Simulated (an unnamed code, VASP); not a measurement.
# AlN in two plane-wave programs

Wanted: the spread between two codes on one cell, functional and k mesh. The cell is taken from a series of runs on this material, whose earlier steps may have relaxed, scaled, displaced or heated it; both programs get it as it stands.

Calculated with the unnamed code; plane waves, with VASP 6.6.1 beside it; HSE06.

### Step 1. The starting structure

Symmetry: P6_3mc, No. 186, hexagonal system. The conventional cell has a = 3.207 Å, b = 3.207 Å, c = 4.883 Å, α = 90.00°, β = 90.00°, γ = 120.00°. Nearest to Al lie 4 N at 1.91 to 1.93 Å. Nearest to N lie 4 Al at 1.91 to 1.93 Å. Farther neighbours and most contacts between anions are not listed.

### Step 2. The unnamed code: single point, HSE06

The unnamed code runs on its PAW soft_1 files.

With cell and atoms fixed, the geometry can't cause a difference; cores, projectors, grids and the points listed under the comparison can.

File input.yaml:

```yaml
crystal:
  lattice:
    - [3.20688234, 0.0, 0.0]
    - [-1.60344117, 2.7772415734, 0.0]
    - [0.0, 0.0, 4.8830617362]
  atoms:
    - { symbol: Al, position: [0.3333333333, 0.6666666667, 0.005679164] }
    - { symbol: Al, position: [0.6666666667, 0.3333333333, 0.505679164] }
    - { symbol: "N", position: [0.6666666667, 0.3333333333, 0.114258836] }
    - { symbol: "N", position: [0.3333333333, 0.6666666667, 0.614258836] }
kpoints:
  mp_grid: { grid: [7, 7, 4] }
scf:
  occupations: { method: fermi_dirac, width: 0.02 }
hamiltonian:
  xc: hse06
  pseudopotentials: { kind: paw, paw: { folder: soft_1 } }
basis:
  ecutwfc: 600
output:
  forces: true
  stress: true
  write_density: true
  write_potential: true
  elf: true
  volumetric_format: npy
```

Command:

```bash
> dft run input.yaml --threads 8 --pin off --max-ram 18432MiB --backend cpu --events-out ev --progress --plain --runs-dir out
```

Numbers of over 12 decimals in the logs are rounded to 6 here.

The log of the run:

```text
Warning: output.stress: scf.convergence.dr2_threshold = 1e-7 eV (the SCF's general default) is looser than the 4e-10 eV advised for a printed stress (1e-10 eV for each atom of the cell: 4). What an SCF threshold leaves in a stress goes as its square root, and in the free energy as the threshold itself, and one threshold admits the most on a small cell: [figures from the program's tests cut] Set scf.convergence.dr2_threshold to 4e-10 eV or tighter. The threshold is an SCF's pass mark: one that does not reach it within its budget of iterations ends unconverged, or closes short of it on a stop that the run arms, and scf.convergence.dr2_threshold's page says what that costs each kind of run
Warning: output.stress: scf.exx.energy_threshold = 1e-6 eV is looser than the 4e-8 eV advised for a stress under a hybrid functional (1e-8 eV for each atom of the cell: 4). Every SCF of the exchange loop can meet its threshold on dr2 while the loop round them stops early: no threshold on dr2 bounds what that leaves in the stress. Set scf.exx.energy_threshold to 4e-8 eV or tighter. The threshold is the loop's pass mark: a loop that does not reach it within its budget of cycles ends unconverged, and scf.exx.energy_threshold's page has the law
Engine: dft, aarch64-unknown-linux-gnu
Pseudopotentials: kind: paw
Pseudopotential: Al, paw, valence charge 3, recommended cutoff 420 eV (normal), soft_1/Al.paw
Pseudopotential: N, paw, valence charge 5, recommended cutoff 420 eV (normal), soft_1/N.paw
Functional definition: HSE06
  parameter a = 0.25
  parameter omega = 0.11/bohr
  exchange = pbe_x - a*pbe_x_sr(omega) + a*exact_x_sr(omega)
  correlation = pbe_c
Crystal: 4 atoms, lattice volume = 43.490 Å³
Basis set: ecut = 600 eV, 1459 PW (Γ), exchange–correlation on 54×54×80 points (8 copies of the dense FFT grid, shifted against one another)
Bands: 12, of which v1, the nominal top of the filled ones, is band 8 counted from 1 (7 counted from 0)
Symmetry: 12 space group operations
Space group: P63mc (ITA 186), of the structure as read, at distance tolerance 3.5e-5 Å
k-points: 24 of 196 (time reversal used)
Non-local potential: Al, projectors of the file, l = 0: 2, l = 1: 2, l = 2: 1
Non-local potential: N, projectors of the file, l = 0: 2, l = 1: 2, l = 2: 1
PAW form: soft (Blöchl's): semilocal exchange-correlation on the pseudo side does not see the compensation charge
PAW frozen core: Al, regenerated for the run's functional, and the local potential with it (the file was generated under x = pbe(κ = 0.804, μ = 0.219515), c = pbe(β = 0.066725))
PAW frozen core: N, regenerated for the run's functional, and the local potential with it (the file was generated under x = pbe(κ = 0.804, μ = 0.219515), c = pbe(β = 0.066725))
PAW one-centre angular grid: Al, 110 points (default); XC on 64 Gauss nodes
PAW one-centre angular grid: N, 110 points (default); XC on 64 Gauss nodes
Initial density: superposition of atomic densities (chi_scale 0.1, normalization cell, long waves kept (reshape's long-wave potential 0.00 eV rms))
Initial wavefunctions: pseudopotential atomic-orbital guess
Functional: x = pbe(κ = 0.804, μ = 0.219515), c = pbe(β = 0.066725), warm-up for x = pbe(κ = 0.804, μ = 0.219515) + 0.25 (exact − pbe) at short range (hse, ω = 0.207870 Å⁻¹), c = pbe(β = 0.066725); HSE06 as pw.x's `hse` composes it (authors' and Libxc's form: `xc: wpbeh`)
SCF iter   1: F=—  HF=-1851.166415 eV  |F-HF|=—  |Δ(HF+E_count)|=         —  Δρ=1.32e-1  dr2=9.51e0  ethr=1.00e-1  ⟨swp⟩=4.5  Hψ=1041  notcnv=0
preconditioner: auto → none  [insulator: Δε(μ)=4.873 eV  Ē_g=13.882 eV  σ=0.020 eV  W_gap=1.00  n_scr=8 (ndim 8)  ℏωp=22.5 eV  f_vac=0.000  D(μ)=0.00/eV (n_scr^D=0)]
iter 2 solved again at ethr=2.89e-3 eV; its pass at ethr=5.94e-2 eV (dr2=4.62e-1 eV) is discarded
SCF iter   2: F=—  HF=-1848.525104 eV  |F-HF|=—  |Δ(HF+E_count)|=    2.64e0  Δρ=3.50e-2  dr2=4.16e-1  ethr=2.89e-3  ⟨swp⟩=4.2  Hψ=1434  notcnv=0  defer=10
eigensolver tolerance schedule: the retry pair's looser diagonalisation over-reported the residual by 0.11 of it (diagonalisation noise at 0.12 of the residual, at the tolerance the schedule requests for it); recorded, not acted on — ethr = c·dr2/N_el stays at c = 1.0e-1
SCF iter   3: F=—  HF=-1848.447184 eV  |F-HF|=—  |Δ(HF+E_count)|=   7.79e-2  Δρ=1.32e-2  dr2=4.47e-2  ethr=2.60e-3  ⟨swp⟩=2.2  Hψ=583  notcnv=0  defer=3
SCF iter   4: F=-1848.444082 eV  HF=-1848.444126 eV  |F-HF|=4.38e-5  |Δ(HF+E_count)|=   3.06e-3  Δρ=7.96e-4  dr2=1.67e-4  ethr=2.80e-4  ⟨swp⟩=3.5  Hψ=644  notcnv=0  defer=10
SCF 1 stopped early in 4 iterations: F = -1848.444082 eV  dr2 = 1.67e-4
  greatest PAW one-centre occupation: 0.787 electrons in one spin orbital (limit 2), on the N atom at site 2 (counted from 0), in its partial waves of l = 0
Initial density: handed on by an earlier stage of this run
Initial wavefunctions: those handed on with the density
Functional: x = pbe(κ = 0.804, μ = 0.219515) + 0.25 (exact − pbe) at short range (hse, ω = 0.207870 Å⁻¹), c = pbe(β = 0.066725); HSE06 as pw.x's `hse` composes it (authors' and Libxc's form: `xc: wpbeh`)
Exchange kernel: α = 0.2500, screened, ω = 0.2079 Å⁻¹, Wigner–Seitz truncation, v(0) = 1045.8601 eV·Å³, q-mesh 7×7×4, nearest image of the exchange supercell L = 19.53 Å, pair-density grid 18×18×30, without the augmentation charges, whose exchange is taken in its separable form by FFT convolution over the k-point mesh (sized by the pseudopotential files, 24×24×40 at the most), smooth part of the exact exchange by density-matrix convolution
Frozen-core exchange: fock
SCF iter   1: F=—  HF=-1849.317712 eV  |F-HF|=—  |Δ(HF+E_count)|=         —  Δρ=6.87e-3  dr2=9.50e-3  ethr=1.04e-5  ⟨swp⟩=6.6  Hψ=1333  notcnv=0
preconditioner: auto → none  [insulator: Δε(μ)=4.838 eV  Ē_g=14.761 eV  σ=0.020 eV  W_gap=1.00  n_scr=8 (ndim 8)  ℏωp=22.5 eV  f_vac=0.000  D(μ)=0.00/eV (n_scr^D=0)]
SCF iter   2: F=—  HF=-1849.314226 eV  |F-HF|=—  |Δ(HF+E_count)|=   3.49e-3  Δρ=7.66e-4  dr2=6.14e-4  ethr=1.04e-5  ⟨swp⟩=3.0  Hψ=778  notcnv=0
SCF iter   3: F=—  HF=-1849.319333 eV  |F-HF|=—  |Δ(HF+E_count)|=   5.11e-3  Δρ=5.95e-4  dr2=1.41e-4  ethr=5.47e-7  ⟨swp⟩=4.2  Hψ=1042  notcnv=0
SCF iter   4: F=—  HF=-1849.319297 eV  |F-HF|=—  |Δ(HF+E_count)|=   3.65e-5  Δρ=8.37e-5  dr2=1.04e-5  ethr=5.47e-7  ⟨swp⟩=2.0  Hψ=480  notcnv=0
SCF iter   5: F=-1849.319353 eV  HF=-1849.319354 eV  |F-HF|=1.26e-6  |Δ(HF+E_count)|=   5.71e-5  Δρ=5.53e-5  dr2=1.59e-6  ethr=1.75e-8  ⟨swp⟩=4.0  Hψ=889  notcnv=0
SCF 2 stopped early in 5 iterations: F = -1849.319353 eV  dr2 = 1.59e-6
  Residual-converged pass: ⟨swp⟩=3.0  Hψ=621  notcnv=0  max |occ|·‖R‖ = 6.5e-6 eV (tolerance 6.7e-6 eV)  dr2=1.59e-6  dr2_onsite=2.91e-8  max |Δocc| = 0.0e0
  greatest PAW one-centre occupation: 0.787 electrons in one spin orbital (limit 2), on the N atom at site 3 (counted from 0), in its partial waves of l = 0
hybrid outer 1: dexx = +6.123e-3 eV, tail = 7.07e-6 eV
Exchange kernel: α = 0.2500, screened, ω = 0.2079 Å⁻¹, Wigner–Seitz truncation, v(0) = 1045.8601 eV·Å³, q-mesh 7×7×4, nearest image of the exchange supercell L = 19.53 Å, pair-density grid 18×18×30, without the augmentation charges, whose exchange is taken in its separable form by FFT convolution over the k-point mesh (sized by the pseudopotential files, 24×24×40 at the most), smooth part of the exact exchange by density-matrix convolution
Frozen-core exchange: fock
SCF iter   1: F=—  HF=-1849.319332 eV  |F-HF|=—  |Δ(HF+E_count)|=         —  Δρ=3.22e-5  dr2=3.69e-7  ethr=2.21e-7  ⟨swp⟩=5.6  Hψ=794  notcnv=0
preconditioner: auto → none  [insulator: Δε(μ)=4.898 eV  Ē_g=14.778 eV  σ=0.020 eV  W_gap=1.00  n_scr=8 (ndim 8)  ℏωp=22.5 eV  f_vac=0.000  D(μ)=0.00/eV (n_scr^D=0)]
SCF iter   2: F=—  HF=-1849.319332 eV  |F-HF|=—  |Δ(HF+E_count)|=   5.18e-8  Δρ=8.30e-6  dr2=2.63e-8  ethr=2.01e-9  ⟨swp⟩=3.0  Hψ=607  notcnv=0
SCF iter   3: F=—  HF=-1849.319332 eV  |F-HF|=—  |Δ(HF+E_count)|=   7.35e-8  Δρ=4.77e-6  dr2=8.74e-9  ethr=1.06e-10  ⟨swp⟩=4.0  Hψ=824  notcnv=0  defer=4
SCF iter   4: F=-1849.319332 eV  HF=-1849.319332 eV  |F-HF|=2.23e-10  |Δ(HF+E_count)|=   2.94e-9  Δρ=8.07e-7  dr2=3.38e-10  ethr=5.11e-11  ⟨swp⟩=3.0  Hψ=678  notcnv=0  defer=1
SCF 3 converged in 4 iterations: F = -1849.319332 eV  dr2 = 3.38e-10
  Residual-converged pass: ⟨swp⟩=3.0  Hψ=672  notcnv=0  max |occ|·‖R‖ = 4.4e-7 eV (tolerance 6.3e-7 eV)  dr2=3.87e-10  dr2_onsite=1.58e-11  max |Δocc| = 0.0e0
hybrid outer 2: dexx = +8.067e-8 eV, tail = 1.33e-9 eV, Δε = 1.40e-3 eV (about 2.45e-5 eV left of the loop's levels), ΔF = 1.30e-4 eV/Å (tail 6.64e-5)
hybrid SCF converged: 2 outer / 9 inner (+4 warm-up), last move |dexx| = 8.07e-8 eV, tail = 1.33e-9 eV
Stability not checked: this state was not tested for a lower state beside it, because the functional holds exact exchange (a hybrid, or Hartree-Fock), whose exchange loop this test does not read (fock_operator; see scf.lower_state_search)
Free energy (F): -1849.319332 eV
Frozen-core exchange: fock
Harris-Foulkes:  -1849.319332 eV  (|F-HF|=2.23e-10)
Internal energy: -1849.319332 eV  (E = F + TS)
E sigma→0 (E₀):  -1849.319332 eV
Fermi energy:    8.568435 eV
--- Per-component energies (eV) ---
  E_band       = 2.936385
  E_kinetic    = 310.813164
  E_local      = -428.039458  (includes V_loc(G=0)·N_el)
  E_nonlocal   = 86.240633
  E_hartree    = 158.537479
  E_xc         = -160.041227
  E_vxc        = -171.337779  (∫ρ·V_xc dr)
  E_exx        = -35.518106  (= α·E_x^exact, valence–valence)
  E_paw        = -1197.389063  (= ΣΔE_a)
  E_vpaw       = -40.778543  (= ΣTr[D̂ρ^β])
  E_aug_tail   = 0.000051  (compensation charges beyond the density's cutoff)
  E_ewald      = -583.788818
  E_core_change = -0.133989  (= ΣΔE_core)
  E_smearing   = -0.000000  (= −TS)
  E_closure    = 0.000002  (closes the sum)
  Σ components = -1849.319332   (vs F -1849.319332, Δ=0.00e0)
--- Forces (eV/Å), atoms counted from 1 ---
  atom   1  Al     0.00000000    -0.00000000    -0.03971647
  atom   2  Al     0.00000000     0.00000000    -0.03971647
  atom   3  N      0.00000000     0.00000000     0.03972074
  atom   4  N     -0.00000000     0.00000000     0.03972074
  max |Σ_I F_I| component: 8.55e-6 eV/Å
--- Stress (GPa, compression-positive) ---
      -14.197671       0.000000       0.000000
        0.000000     -14.197671      -0.000000
        0.000000      -0.000000      -1.471546
  P = ⅓ Tr σ = -9.9556 GPa (-99.556 kbar)
--- Band table (eV; the first three rows and the last of 24) ---
  k-point 0: bands = ["-10.5853", "-8.2271", "-0.2743", "4.6522", "4.6522", "5.5177", "5.5177", "6.1194", "11.0175", "13.1611"]
  k-point 1: bands = ["-10.3231", "-8.6980", "0.5814", "4.7712", "4.7712", "4.8537", "5.3831", "5.3831", "12.0030", "13.3719"]
  k-point 2: bands = ["-9.6044", "-9.6044", "2.5829", "2.5829", "5.0693", "5.0693", "5.0693", "5.0693", "13.2695", "13.2695"]
  k-point 23: bands = ["-8.1464", "-8.1464", "0.5047", "0.5047", "2.1981", "2.1981", "5.1552", "5.1552", "14.2364", "14.2364"]
  guard bands above this table: 2 of the run's 12 bands. The solve was not asked for them (output.publish_guard_bands: true or output.eigenvalues: true publishes all)
```

Together with a second run for the bands (not shown), it took 3.8 min on 8 threads of Arm Neoverse V1, shared host.

The run ends at a pressure of -9.96 GPa, with forces up to 0.040 eV/Å.

(Continued in part 2 of 2.)

[Lines on the potential files, build, host, timing and source positions are cut from VASP's logs without a mark.]

[Logs are printed without paths, hosts, clocks, repeated set-up lines and the standing remarks that a program may print on its own settings, such as how far it seeks lower states.]

[Hosts, paths, dates, database ids (printed as entryN), source tags and the programs' standing remarks are cut or masked in the printed files.]

[VASP runs that did not converge can be left out without a line of their own.]
